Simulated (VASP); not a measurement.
Method: PBE GGA with D3 dispersion (Becke-Johnson damping), VASP's PBE PAW potentials (set 64) (plane waves; VASP 6.6.1).

The input files of a VASP run:

**POSCAR**
```
WSe2 slab of WSe2/Sc
1
    3.2800000000     0.0000000000     0.0000000000
   -1.6400000000     2.8405630000     0.0000000000
    0.0000000000     0.0000000000    18.3436800000
W Se
1 2
Direct
  0.6666670000   0.3333330000   0.5000000000
  0.3333330000   0.6666670000   0.5911400000
  0.3333330000   0.6666670000   0.4088600000
```

INCAR:
```
ALGO  =  Normal
DIPOL  =  0.5 0.5 0.5
EDIFF  =  1E-5
EDIFFG  =  -0.03
ENCUT  =  350
GGA  =  PE
IBRION  =  2
IDIPOL  =  3
ISIF  =  2
ISMEAR  =  0
IVDW  =  12
LASPH  =  .True.
LCHARG  =  .False.
LDIPOL  =  .True.
LMAXMIX  =  6
LREAL  =  Auto
LWAVE  =  .True.
NELM  =  100
NELMIN  =  4
NSW  =  70
PREC  =  Normal
SIGMA  =  0.05
SYMPREC  =  1E-4
SYSTEM  =  WSe2 slab of WSe2/Sc
```

File KPOINTS:
```
Automatic mesh
0
Gamma
8 8 1
0 0 0
```

POTCAR, in this order: W Se (PBE.64 set). Program: vasp_std.

Output

OSZICAR:
```
       N       E                     dE             d eps       ncg     rms          rms(c)
DAV:   1     0.107998416198E+03    0.10800E+03   -0.52945E+03   260   0.770E+02
DAV:   2    -0.115581213002E+02   -0.11956E+03   -0.11383E+03   430   0.169E+02
DAV:   3    -0.224545035854E+02   -0.10896E+02   -0.10824E+02   340   0.637E+01
DAV:   4    -0.226729844883E+02   -0.21848E+00   -0.21733E+00   369   0.104E+01
DAV:   5    -0.226772537523E+02   -0.42693E-02   -0.42641E-02   341   0.137E+00    0.229E+01
DAV:   6    -0.218845327479E+02    0.79272E+00   -0.25848E+00   389   0.121E+01    0.917E+00
DAV:   7    -0.217576930233E+02    0.12684E+00   -0.15029E+00   323   0.925E+00    0.536E+00
DAV:   8    -0.216560528926E+02    0.10164E+00   -0.19322E-01   318   0.412E+00    0.476E-01
DAV:   9    -0.216557468037E+02    0.30609E-03   -0.30488E-02   345   0.125E+00    0.236E-01
DAV:  10    -0.216544457945E+02    0.13010E-02   -0.25800E-03   338   0.393E-01    0.124E-01
DAV:  11    -0.216542414017E+02    0.20439E-03   -0.29948E-04   340   0.132E-01    0.608E-02
DAV:  12    -0.216540297684E+02    0.21163E-03   -0.50591E-04   325   0.124E-01    0.312E-02
DAV:  13    -0.216540892519E+02   -0.59484E-04   -0.63980E-05   330   0.531E-02    0.310E-02
DAV:  14    -0.216541959198E+02   -0.10667E-03   -0.31088E-05   292   0.350E-02    0.114E-02
DAV:  15    -0.216542210193E+02   -0.25100E-04   -0.37736E-06   220   0.138E-02    0.963E-03
DAV:  16    -0.216542507484E+02   -0.29729E-04   -0.16508E-05   262   0.140E-02    0.376E-03
DAV:  17    -0.216542710196E+02   -0.20271E-04   -0.80910E-07   200   0.452E-03    0.248E-03
DAV:  18    -0.216543135738E+02   -0.42554E-04   -0.24622E-06   228   0.509E-03    0.114E-03
DAV:  19    -0.216543251475E+02   -0.11574E-04   -0.76425E-07   195   0.284E-03    0.854E-04
DAV:  20    -0.216543344849E+02   -0.93374E-05   -0.10138E-06   225   0.263E-03
   1 F= -.22674744E+02 E0= -.22674744E+02  d E =-.226747E+02
       N       E                     dE             d eps       ncg     rms          rms(c)
DAV:   1    -0.216590934554E+02   -0.47683E-02   -0.24864E-01   260   0.308E+00    0.282E-01
DAV:   2    -0.216599383465E+02   -0.84489E-03   -0.12172E-02   305   0.822E-01    0.303E-01
DAV:   3    -0.216599352217E+02    0.31248E-05   -0.15443E-04   343   0.984E-02    0.238E-01
DAV:   4    -0.216599175547E+02    0.17667E-04   -0.81128E-05   285   0.593E-02    0.479E-02
DAV:   5    -0.216599140612E+02    0.34935E-05   -0.90613E-06   150   0.225E-02
   2 F= -.22677622E+02 E0= -.22677622E+02  d E =-.287818E-02
```

### OUTCAR
```
------------------------ aborting loop because EDIFF is reached ----------------------------------------
 Edisp (eV)   -1.01771
  FORCE on cell =-STRESS in cart. coord.  units (eV):
  Direction    XX          YY          ZZ          XY          YZ          ZX
  --------------------------------------------------------------------------------------
  Total       0.01656     0.01656    -0.03721    -0.00000    -0.00000     0.00000
  in kB       0.15524     0.15524    -0.34881    -0.00000    -0.00000     0.00000
  external pressure =       -0.01 kB  Pullay stress =        0.00 kB
  volume of cell :      170.91
      direct lattice vectors                 reciprocal lattice vectors
     3.280000000  0.000000000  0.000000000     0.304878049  0.176021444  0.000000000
    -1.640000000  2.840563000  0.000000000     0.000000000  0.352042887  0.000000000
     0.000000000  0.000000000 18.343680000     0.000000000  0.000000000  0.054514688
 POSITION                                       TOTAL-FORCE (eV/Angst)
 -----------------------------------------------------------------------------------
      1.64000      0.94685      9.17184         0.000000      0.000000      0.000000
     -0.00000      1.89371     10.85568        -0.000000      0.000000      0.001771
     -0.00000      1.89371      7.48800        -0.000000      0.000000     -0.001771
 -----------------------------------------------------------------------------------
    total drift:                                0.001158     -0.000669      0.000000
  FREE ENERGIE OF THE ION-ELECTRON SYSTEM (eV)
  ---------------------------------------------------
  free  energy   TOTEN  =       -22.6776216847 eV

  energy  without entropy=      -22.6776216847  energy(sigma->0) =      -22.67762168

 reached required accuracy - stopping structural energy minimisation
```
(Selected blocks of OUTCAR.)

**CONTCAR**
```
WSe2 slab of WSe2/Sc
   1.00000000000000
     3.2799999999999998    0.0000000000000000    0.0000000000000000
    -1.6399999999999999    2.8405629999999999    0.0000000000000000
     0.0000000000000000    0.0000000000000000   18.3436799999999991
  W               Se
     1     2
Direct
     0.6666669999999968    0.3333330000000032    0.5000000000000000
     0.3333330000000032    0.6666669999999968    0.5917937696105557
     0.3333330000000032    0.6666669999999968    0.4082062303894443
```

The cell is a thin slab with vacuum, built from WSe2 (2H layered).
